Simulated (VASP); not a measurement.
Method: PBEsol GGA, VASP's PBE PAW potentials (set 64) (plane waves; VASP).

VASP ran on this input.

### KPOINTS
```
Automatic mesh
0
Gamma
7 7 3
0 0 0
```

### POSCAR
```
Te3As2
1.0
  7.0769183235  -2.0087596621  -0.1194631594
  7.0769183235   2.0087596621  -0.1194631594
 -0.8759940065   0.0000000000   9.7258149454
Te As
6 4
Cart
  0.1697371854  -0.0000000000   2.7686410498
 13.1081054551  -0.0000000000   6.7182475768
 10.7770362590  -0.0000000000   3.1281832512
  2.5008063815   0.0000000000   6.3587053754
  5.3020572171  -0.0000000000   0.2693856720
  7.9757854234  -0.0000000000   9.2175029546
  8.3266078219   0.0000000000   4.2106585689
  4.9512348186   0.0000000000   5.2762300577
  2.7229474963   0.0000000000   1.3374475875
 10.5548951442  -0.0000000000   8.1494410391
```

**INCAR**
```
# general
SYSTEM  = Te3As2
PREC    = Accurate
ENCUT   = 400   # plane-wave cut-off (eV)
LREAL   = F   # projection in real space or not
LASPH   = T

# electronic loop
EDIFF   = 1E-7
NELM    = 100   # most electronic steps
ALGO    = Normal   # blocked Davidson
LMAXMIX = 4   # l cut-off of mixed one-centre charges

# smearing
ISMEAR  = -5

# functional
GGA     = PS   # PBEsol

# ions
ISIF    = 2   # forces and stress, cell fixed

# output
LWAVE   = F
LCHARG  = T
LORBIT  = 11   # lm-projected
NEDOS   = 601

# other
LEFG    = T
```

POTCAR, in this order: Te As (PBE.64 set). Program: vasp_std.

What VASP printed:

File OSZICAR:
```
       N       E                     dE             d eps       ncg     rms          rms(c)
DAV:   1     0.243897086405E+03    0.24390E+03   -0.18504E+04  2992   0.110E+03
DAV:   2    -0.183433639044E+02   -0.26224E+03   -0.25746E+03  3722   0.185E+02
DAV:   3    -0.411938661915E+02   -0.22851E+02   -0.22617E+02  3712   0.562E+01
DAV:   4    -0.418184324860E+02   -0.62457E+00   -0.62160E+00  3960   0.103E+01
DAV:   5    -0.418359762454E+02   -0.17544E-01   -0.17523E-01  4166   0.176E+00    0.159E+01
DAV:   6    -0.417770001762E+02    0.58976E-01   -0.46368E-02  3864   0.914E-01    0.975E+00
DAV:   7    -0.417510258995E+02    0.25974E-01   -0.82051E-02  3532   0.119E+00    0.411E-01
DAV:   8    -0.417504612436E+02    0.56466E-03   -0.70657E-03  3616   0.373E-01    0.220E-01
DAV:   9    -0.417504384156E+02    0.22828E-04   -0.74875E-04  3816   0.105E-01    0.106E-01
DAV:  10    -0.417504162142E+02    0.22201E-04   -0.96407E-05  3592   0.412E-02    0.369E-02
DAV:  11    -0.417504146769E+02    0.15373E-05   -0.26019E-05  3808   0.208E-02    0.102E-02
DAV:  12    -0.417504147787E+02   -0.10178E-06   -0.34403E-06  3552   0.760E-03    0.653E-03
DAV:  13    -0.417504144454E+02    0.33324E-06   -0.60310E-07  3608   0.322E-03    0.184E-03
DAV:  14    -0.417504143545E+02    0.90911E-07   -0.87717E-08  1992   0.145E-03
   1 F= -.41750414E+02 E0= -.41750414E+02  d E =0.000000E+00
```

### OUTCAR
```
------------------------ aborting loop because EDIFF is reached ----------------------------------------
  FORCE on cell =-STRESS in cart. coord.  units (eV):
  Direction    XX          YY          ZZ          XY          YZ          ZX
  --------------------------------------------------------------------------------------
  Total       -0.2555017      0.2953631     -0.1140933      0.0000000      0.0000000      0.1928737
  in kB       -1.4826445      1.7139553     -0.6620692      0.0000000      0.0000000      1.1192223
  external PRESSURE =      -0.1435861 kB  Pullay stress =       0.0000000 kB
  volume of cell :      276.10
      direct lattice vectors                 reciprocal lattice vectors
     7.076918324 -2.008759662 -0.119463159     0.070759806 -0.248909817  0.006373262
     7.076918324  2.008759662 -0.119463159     0.070759806  0.248909817  0.006373262
    -0.875994007  0.000000000  9.725814945     0.001738300  0.000000000  0.102975714
 POSITION                                       TOTAL-FORCE (eV/Angst)
 -----------------------------------------------------------------------------------
      0.16974      0.00000      2.76864         0.004613      0.000000     -0.008808
     13.10811      0.00000      6.71825        -0.004613      0.000000      0.008808
     10.77704      0.00000      3.12818        -0.008599      0.000000      0.005319
      2.50081      0.00000      6.35871         0.008599      0.000000     -0.005319
      5.30206      0.00000      0.26939        -0.023552      0.000000      0.019858
      7.97579      0.00000      9.21750         0.023552      0.000000     -0.019858
      8.32661      0.00000      4.21066        -0.015157      0.000000     -0.011956
      4.95123      0.00000      5.27623         0.015157      0.000000      0.011956
      2.72295      0.00000      1.33745        -0.006404      0.000000     -0.036638
     10.55490      0.00000      8.14944         0.006404      0.000000      0.036638
 -----------------------------------------------------------------------------------
    total drift:                                0.000000     -0.000000     -0.000000
  FREE ENERGIE OF THE ION-ELECTRON SYSTEM (eV)
  ---------------------------------------------------
  free  energy   TOTEN  =       -41.7504143545 eV

  energy  without entropy=      -41.7504143545  energy(sigma->0) =      -41.75041435

 total charge

# of ion       s       p       d       tot
------------------------------------------
    1        1.411   1.871   0.037   3.319
    2        1.411   1.871   0.037   3.319
    3        1.412   1.872   0.045   3.328
    4        1.412   1.872   0.045   3.328
    5        1.411   1.876   0.037   3.325
    6        1.411   1.876   0.037   3.325
    7        1.347   1.237   0.048   2.632
    8        1.347   1.237   0.048   2.632
    9        1.369   1.193   0.063   2.625
   10        1.369   1.193   0.063   2.625
--------------------------------------------------
tot         13.898  16.100   0.462  30.459

 Electric field gradients after diagonalization (V/A^2)
 (convention: |V_zz| > |V_xx| > |V_yy|)
----------------------------------------------------------------------
 ion       V_xx      V_yy      V_zz     asymmetry (V_yy - V_xx)/ V_zz
----------------------------------------------------------------------
   1     155.912    86.150  -242.062       0.288
   2     155.912    86.150  -242.062       0.288
   3    -204.560   -89.678   294.238       0.390
   4    -204.560   -89.678   294.238       0.390
   5      19.767     7.686   -27.453       0.440
   6      19.767     7.686   -27.453       0.440
   7      50.647    31.285   -81.931       0.236
   8      50.647    31.285   -81.931       0.236
   9     -23.714    -4.789    28.502       0.664
  10     -23.714    -4.789    28.502       0.664
```
(Selected blocks of OUTCAR.)

**OUTCAR**
```
 val. band max:        5.9317142857   @ k =   0.0000   0.0000   0.3333

 cond. band min:       6.2245310429   @ k =  -0.4286   0.4286   0.0000


 Fermi energy:         5.9485893224

 k-point     1 :       0.0000    0.0000    0.0000
  band No.  band energies     occupation
      1      -8.1874      2.00000
      2      -7.0604      2.00000
      3      -7.0179      2.00000
      4      -5.8498      2.00000
      5      -5.4109      2.00000
      6      -5.3147      2.00000
      7      -3.8091      2.00000
      8      -3.3319      2.00000
      9      -3.1839      2.00000
     10      -2.4130      2.00000
     11      -0.0178      2.00000
     12       2.0559      2.00000
     13       2.0930      2.00000
     14       2.1866      2.00000
     15       2.4041      2.00000
     16       2.8530      2.00000
     17       3.0292      2.00000
     18       3.4400      2.00000
     19       3.5049      2.00000
     20       3.7328      2.00000
     21       3.8476      2.00000
     22       4.8501      2.00000
     23       5.0678      2.00000
     24       5.1101      2.00000
     25       5.1106      2.00000
     26       5.4116      2.00000
     27       5.4615      2.00000
     28       5.4817      2.00000
     29       7.0957      0.00000
     30       7.2309      0.00000
     31       7.3740      0.00000
     32       7.4832      0.00000
     33       7.5010      0.00000
     34       7.6495      0.00000

 k-point     2 :       0.1429    0.0000    0.0000
  band No.  band energies     occupation
      1      -8.0165      2.00000
      2      -6.9227      2.00000
      3      -6.8737      2.00000
      4      -5.7050      2.00000
      5      -5.3950      2.00000
      6      -5.1312      2.00000
      7      -4.0126      2.00000
      8      -3.4591      2.00000
      9      -3.2656      2.00000
     10      -2.4862      2.00000
     11       0.1717      2.00000
     12       1.5426      2.00000
     13       1.6441      2.00000
     14       1.9387      2.00000
...
```

Without a dispersion term in the relaxation, distances and binding between the weakly bound layers, chains or molecules are unreliable, and so is what depends on them. Unless said otherwise, spin-orbit coupling is left out, though it shifts the bands of the heavy elements here. The band edges printed are the extremes over the points of the 7×7×3 mesh only. The true edges lie between these points, so the gap read from them is too wide even for this functional.

The structure comes from a computed database's Te3As2 entry (C2/m); how it stands against other phases isn't given here. It was relaxed first, which changed the volume by -10 %.
